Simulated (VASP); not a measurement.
Computed with PBE GGA, VASP's PBE PAW potentials (set 64) (plane waves; VASP).

A VASP calculation is set up with these files.

**POSCAR**
```
Cs
1
   -3.0731853690     3.0731853690     3.0731853690
    3.0731853690    -3.0731853690     3.0731853690
    3.0731853690     3.0731853690    -3.0731853690
Cs
1
Direct
  0.0000000000   0.0000000000   0.0000000000
```

### KPOINTS
```
K-points
0
gamma
 8 8 8
```

**INCAR**
```
# general
SYSTEM =Cs
PREC   =Accurate
ENCUT  =480
LREAL  =.False.
LASPH  =.True.   # aspherical one-centre terms

# electronic loop
EDIFF  =1E-7
NELM   =100
ALGO   =Normal
LMAXMIX=4   # l cut-off of mixed one-centre charges

# smearing
ISMEAR =1
SIGMA  =0.1   # width (eV)

# functional
GGA    =PE

# ions
IBRION =2
NSW    =40   # most ionic steps
ISIF   =3
EDIFFG =-0.01   # ionic stop
PSTRESS=200

# output
LWAVE  =.False.
LCHARG =.False.
```

POTCAR, in this order: Cs_sv (PBE.64 set). Program: vasp_std.

What VASP printed:

### OUTCAR
```
 ion  position               nearest neighbor table
   1  0.000  0.000  0.000-
  LATTYP: Found a body centered cubic cell.
 ALAT       =     6.1463707380
 Subroutine PRICEL returns:
 Original cell was already a primitive cell.
 Subroutine GETGRP returns: Found 48 space group operations
The static configuration has the point symmetry O_h .
The dynamic configuration has the point symmetry O_h .
 Subroutine INISYM returns: Found 48 space group operations
 Subroutine IBZKPT returns following result:
 Found     29 irreducible k-points:

 Following reciprocal coordinates:
            Coordinates               Weight
  0.000000  0.000000  0.000000      1.000000
  0.125000  0.000000  0.000000     12.000000
  0.250000  0.000000  0.000000     12.000000
  0.375000  0.000000  0.000000     12.000000
  0.500000  0.000000  0.000000      6.000000
  0.125000  0.125000  0.000000     24.000000
  0.250000  0.125000  0.000000     48.000000
  0.375000  0.125000  0.000000     48.000000
  0.250000  0.250000  0.000000     24.000000
  0.375000  0.250000  0.000000     24.000000
  0.125000  0.125000  0.125000      8.000000
  0.250000  0.125000  0.125000     24.000000
  0.375000  0.125000  0.125000     12.000000
 -0.125000  0.125000  0.125000      6.000000
  0.250000  0.250000  0.125000     24.000000
 -0.250000  0.250000  0.125000     24.000000
 -0.375000  0.375000  0.125000     24.000000
 -0.250000  0.375000  0.125000     24.000000
  0.500000  0.500000  0.125000     12.000000
 -0.375000  0.500000  0.125000     48.000000
 -0.375000 -0.375000  0.125000      8.000000
  0.250000  0.250000  0.250000      2.000000
 -0.250000  0.250000  0.250000      6.000000
 -0.375000  0.375000  0.250000     24.000000
  0.500000  0.500000  0.250000     12.000000
 -0.375000  0.500000  0.250000     24.000000
 -0.375000  0.375000  0.375000      6.000000
  0.500000  0.500000  0.375000     12.000000
  0.500000  0.500000  0.500000      1.000000
   k-points           NKPTS =     29   k-points in BZ     NKDIM =     29   number of bands    NBANDS=      8
   number of dos      NEDOS =    301   number of ions     NIONS =      1
   total plane-waves  NPLWV =  64000
   dimension x,y,z NGX =    40 NGY =   40 NGZ =   40
   dimension x,y,z NGXF=    80 NGYF=   80 NGZF=   80
   ions per type =               1
   PREC   = accura    normal or accurate (medium, high low for compatibility)
   ISTART =      0    job   : 0-new  1-cont  2-samecut
   ICHARG =      2    charge: 1-file 2-atom 10-const
   ISPIN  =      1    spin polarized calculation?
   LNONCOLLINEAR =      F non collinear calculations
   LSORBIT =      F    spin-orbit coupling
   INIWAV =      1    electr: 0-lowe 1-rand  2-diag
   ENCUT  =  480.0 eV  35.28 Ry    5.94 a.u.   9.51  9.51  9.51*2*pi/ulx,y,z
   NELM   =    100;   NELMIN=  2; NELMDL= -5     # of ELM steps
   EDIFF  = 0.1E-06   stopping-criterion for ELM
   LREAL  =      F    real-space projection
   NLSPLINE    = F    spline interpolate recip. space projectors
   LMAXMIX     =    4 max onsite mixed and CHGCAR
   VOSKOWN=      0    Vosko Wilk Nusair interpolation
   EDIFFG = -.1E-01   stopping-criterion for IOM
   NSW    =     40    number of steps for IOM
   NBLOCK =      1;   KBLOCK =     40    inner block; outer block
   IBRION =      2    ionic relax: 0-MD 1-quasi-New 2-CG
   NFREE  =      1    steps in history (QN), initial steepest desc. (CG)
   ISIF   =      3    stress and relaxation
   ISYM   =      2    0-nonsym 1-usesym 2-fastsym
   TEIN   =    0.0    initial temperature
   TEBEG  =    0.0;   TEEND  =   0.0 temperature during run
   SMASS  =  -3.00    Nose mass-parameter (am)
   PSTRESS=  200.0 pullay stress
...
```

File OSZICAR:
```
...
DAV:   8    -0.834173106834E+00   -0.54677E-06   -0.51417E-08   312   0.209E-03    0.203E-04
DAV:   9    -0.834173051132E+00    0.55702E-07   -0.34511E-09   256   0.518E-04
   4 F= 0.12103842E+02 E0= 0.12104815E+02  d E =-.154400E+01
       N       E                     dE             d eps       ncg     rms          rms(c)
DAV:   1    -0.604338618543E+02   -0.59600E+02   -0.17357E+03   464   0.392E+02    0.335E+01
DAV:   2    -0.143486453196E+02    0.46085E+02   -0.67681E+01   472   0.525E+01    0.179E+01
DAV:   3     0.730107219966E-01    0.14422E+02   -0.66469E+01   480   0.482E+01    0.682E+00
DAV:   4     0.243963298318E+00    0.17095E+00   -0.13061E+00   464   0.933E+00    0.348E+00
DAV:   5     0.288457234232E+00    0.44494E-01   -0.22159E-01   464   0.406E+00    0.625E-01
DAV:   6     0.290046924766E+00    0.15897E-02   -0.31506E-03   504   0.485E-01    0.472E-01
DAV:   7     0.290454733557E+00    0.40781E-03   -0.24582E-03   480   0.351E-01    0.170E-02
DAV:   8     0.290449279590E+00   -0.54540E-05   -0.24730E-05   568   0.445E-02    0.157E-02
DAV:   9     0.290445831529E+00   -0.34481E-05   -0.10858E-05   480   0.228E-02    0.774E-03
DAV:  10     0.290447378257E+00    0.15467E-05   -0.27806E-06   488   0.114E-02    0.316E-04
DAV:  11     0.290447438631E+00    0.60375E-07   -0.26137E-08   272   0.163E-03
   5 F= 0.50863331E+01 E0= 0.50855502E+01  d E =-.856151E+01
       N       E                     dE             d eps       ncg     rms          rms(c)
DAV:   1    -0.391406896116E+02   -0.39431E+02   -0.15770E+03   472   0.394E+02    0.337E+01
DAV:   2    -0.464875874471E+01    0.34492E+02   -0.26458E+01   592   0.391E+01    0.175E+01
DAV:   3     0.919397386377E+01    0.13843E+02   -0.38456E+01   480   0.436E+01    0.609E+00
DAV:   4     0.914723472325E+01   -0.46739E-01   -0.53274E-01   504   0.635E+00    0.193E+00
DAV:   5     0.918500312971E+01    0.37768E-01   -0.24312E-01   488   0.391E+00    0.384E-01
DAV:   6     0.918895345646E+01    0.39503E-02   -0.61583E-03   536   0.770E-01    0.248E-01
DAV:   7     0.918887538850E+01   -0.78068E-04   -0.36161E-04   480   0.179E-01    0.397E-03
DAV:   8     0.918887518893E+01   -0.19957E-06   -0.12238E-06   520   0.113E-02    0.137E-03
DAV:   9     0.918887497598E+01   -0.21295E-06   -0.10063E-07   376   0.283E-03    0.170E-04
DAV:  10     0.918887503376E+01    0.57774E-07   -0.19939E-09   256   0.490E-04
   6 F= 0.10962437E+02 E0= 0.10962906E+02  d E =-.268540E+01
       N       E                     dE             d eps       ncg     rms          rms(c)
DAV:   1    -0.301108743012E+02   -0.39300E+02   -0.64612E+02   480   0.133E+02    0.215E+01
DAV:   2    -0.806062224168E+01    0.22050E+02   -0.33344E+01   512   0.486E+01    0.107E+01
DAV:   3     0.383419932991E+00    0.84440E+01   -0.34151E+01   464   0.383E+01    0.231E+00
DAV:   4     0.472840612706E+00    0.89421E-01   -0.29496E-01   480   0.385E+00    0.118E+00
DAV:   5     0.495235457390E+00    0.22395E-01   -0.26572E-02   488   0.140E+00    0.186E-01
DAV:   6     0.496321298293E+00    0.10858E-02   -0.21764E-03   512   0.325E-01    0.806E-02
DAV:   7     0.496378862593E+00    0.57564E-04   -0.20662E-04   536   0.157E-01    0.170E-02
DAV:   8     0.496381277467E+00    0.24149E-05   -0.10865E-06   544   0.112E-02    0.982E-03
DAV:   9     0.496383427474E+00    0.21500E-05   -0.51357E-06   472   0.165E-02    0.109E-03
DAV:  10     0.496383396400E+00   -0.31074E-07   -0.73970E-08   280   0.236E-03
   7 F= 0.48719169E+01 E0= 0.48728106E+01  d E =-.877592E+01
       N       E                     dE             d eps       ncg     rms          rms(c)
DAV:   1    -0.263547128658E+01   -0.31319E+01   -0.94999E+01   464   0.726E+01    0.868E+00
DAV:   2     0.451472128415E+00    0.30869E+01   -0.37942E+00   464   0.125E+01    0.409E+00
DAV:   3     0.136918468917E+01    0.91771E+00   -0.32281E+00   488   0.115E+01    0.101E+00
DAV:   4     0.137276911686E+01    0.35844E-02   -0.18298E-02   480   0.130E+00    0.402E-01
DAV:   5     0.137247544222E+01   -0.29367E-03   -0.29601E-03   488   0.427E-01    0.924E-02
DAV:   6     0.137257717685E+01    0.10173E-03   -0.90930E-05   488   0.915E-02    0.186E-02
DAV:   7     0.137258028369E+01    0.31068E-05   -0.32629E-06   552   0.158E-02    0.211E-03
DAV:   8     0.137257996083E+01   -0.32285E-06   -0.43216E-08   296   0.182E-03    0.270E-04
DAV:   9     0.137257992537E+01   -0.35461E-07   -0.19210E-09   232   0.404E-04
   8 F= 0.47017501E+01 E0= 0.47019364E+01  d E =-.894609E+01
       N       E                     dE             d eps       ncg     rms          rms(c)
DAV:   1     0.422669599512E+00   -0.94991E+00   -0.12069E+01   464   0.227E+01    0.312E+00
DAV:   2     0.847641021831E+00    0.42497E+00   -0.57323E-01   464   0.524E+00    0.142E+00
DAV:   3     0.966980373616E+00    0.11934E+00   -0.43535E-01   472   0.423E+00    0.258E-01
DAV:   4     0.967314865613E+00    0.33449E-03   -0.11360E-03   496   0.347E-01    0.173E-01
DAV:   5     0.967422353285E+00    0.10749E-03   -0.52267E-04   472   0.177E-01    0.421E-02
DAV:   6     0.967412407719E+00   -0.99456E-05   -0.12943E-05   552   0.308E-02    0.950E-03
DAV:   7     0.967410201231E+00   -0.22065E-05   -0.29564E-07   528   0.668E-03    0.100E-03
DAV:   8     0.967410459360E+00    0.25813E-06   -0.19213E-08   240   0.115E-03    0.419E-04
DAV:   9     0.967410508390E+00    0.49029E-07   -0.19266E-09   240   0.481E-04
   9 F= 0.46642297E+01 E0= 0.46646412E+01  d E =-.898361E+01
       N       E                     dE             d eps       ncg     rms          rms(c)
DAV:   1     0.102515463051E+01    0.57744E-01   -0.14080E+00   464   0.815E+00    0.106E+00
DAV:   2     0.107305647143E+01    0.47902E-01   -0.62735E-02   464   0.168E+00    0.488E-01
DAV:   3     0.108686178005E+01    0.13805E-01   -0.50369E-02   472   0.144E+00    0.100E-01
DAV:   4     0.108689450186E+01    0.32722E-04   -0.17376E-04   488   0.132E-01    0.565E-02
DAV:   5     0.108688731794E+01   -0.71839E-05   -0.48748E-05   480   0.549E-02    0.135E-02
DAV:   6     0.108688783017E+01    0.51222E-06   -0.94892E-07   536   0.815E-03    0.381E-03
DAV:   7     0.108688850538E+01    0.67522E-06   -0.47597E-08   288   0.245E-03    0.271E-04
DAV:   8     0.108688844487E+01   -0.60516E-07   -0.15285E-09   232   0.437E-04
  10 F= 0.46572415E+01 E0= 0.46572807E+01  d E =-.899060E+01
       N       E                     dE             d eps       ncg     rms          rms(c)
DAV:   1     0.105456127664E+01   -0.32327E-01   -0.74962E-02   464   0.189E+00    0.243E-01
DAV:   2     0.105711528563E+01    0.25540E-02   -0.33856E-03   464   0.400E-01    0.112E-01
DAV:   3     0.105785443415E+01    0.73915E-03   -0.27039E-03   472   0.334E-01    0.223E-02
DAV:   4     0.105786015351E+01    0.57194E-05   -0.85117E-06   496   0.298E-02    0.134E-02
DAV:   5     0.105786324631E+01    0.30928E-05   -0.28687E-06   472   0.133E-02    0.315E-03
DAV:   6     0.105786305044E+01   -0.19586E-06   -0.54284E-08   296   0.197E-03    0.915E-04
DAV:   7     0.105786288499E+01   -0.16545E-06   -0.51494E-09   232   0.816E-04    0.646E-05
DAV:   8     0.105786290255E+01    0.17564E-07   -0.39132E-10   232   0.192E-04
  11 F= 0.46572389E+01 E0= 0.46573316E+01  d E =-.261352E-05
       N       E                     dE             d eps       ncg     rms          rms(c)
DAV:   1     0.107122219108E+01    0.13359E-01   -0.18209E-02   464   0.966E-01    0.120E-01
DAV:   2     0.107184250151E+01    0.62031E-03   -0.81517E-04   464   0.199E-01    0.553E-02
DAV:   3     0.107201979939E+01    0.17730E-03   -0.65471E-04   472   0.164E-01    0.111E-02
DAV:   4     0.107201874577E+01   -0.10536E-05   -0.21182E-06   488   0.148E-02    0.658E-03
DAV:   5     0.107201747852E+01   -0.12672E-05   -0.68879E-07   464   0.653E-03    0.154E-03
DAV:   6     0.107201756236E+01    0.83840E-07   -0.13182E-08   240   0.970E-04
  12 F= 0.46571137E+01 E0= 0.46571770E+01  d E =-.127849E-03
```

File OUTCAR:
```
------------------------ aborting loop because EDIFF is reached ----------------------------------------
  FORCE on cell =-STRESS in cart. coord.  units (eV):
  Direction    XX          YY          ZZ          XY          YZ          ZX
  --------------------------------------------------------------------------------------
  Total        3.5825743      3.5825743      3.5825743     -0.0000000      0.0000000      0.0000000
  in kB      199.8593156    199.8593156    199.8593156     -0.0000000      0.0000000      0.0000000
  external PRESSURE =      -0.1406844 kB  Pullay stress =     200.0000000 kB
  volume of cell :       28.72
      direct lattice vectors                 reciprocal lattice vectors
    -1.929184662  1.929184662  1.929184662     0.000000000  0.259176848  0.259176848
     1.929184662 -1.929184662  1.929184662     0.259176848  0.000000000  0.259176848
     1.929184662  1.929184662 -1.929184662     0.259176848  0.259176848  0.000000000
 POSITION                                       TOTAL-FORCE (eV/Angst)
 -----------------------------------------------------------------------------------
      0.00000      0.00000      3.85837        -0.000000     -0.000000     -0.000000
 -----------------------------------------------------------------------------------
    total drift:                               -0.000000      0.000000      0.000000
  FREE ENERGIE OF THE ION-ELECTRON SYSTEM (eV)
  ---------------------------------------------------
  free  energy   TOTEN  =         1.0720175624 eV

  energy  without entropy=        1.0722074093  energy(sigma->0) =        1.07208084
  enthalpy is  TOTEN    =         4.6571136982 eV   P V=        3.5850961359

 reached required accuracy - stopping structural energy minimisation
```
(Selected blocks of OUTCAR.)

File CONTCAR:
```
Cs
   1.00000000000000
    -1.9291846622267017    1.9291846622267017    1.9291846622267017
     1.9291846622267017   -1.9291846622267017    1.9291846622267017
     1.9291846622267017    1.9291846622267017   -1.9291846622267017
  Cs
     1
Direct
     1.0000000000000000    1.0000000000000000    0.0000000000000000
```

Energy and stress use the plane-wave basis of the starting cell.

The compound is Cs in the bcc structure. This run relaxes it under an external pressure of 20 GPa, where bcc is a hypothetical phase: real caesium leaves the bcc structure at a much lower pressure. Symmetry was kept, so distortions that lower it aren't found.
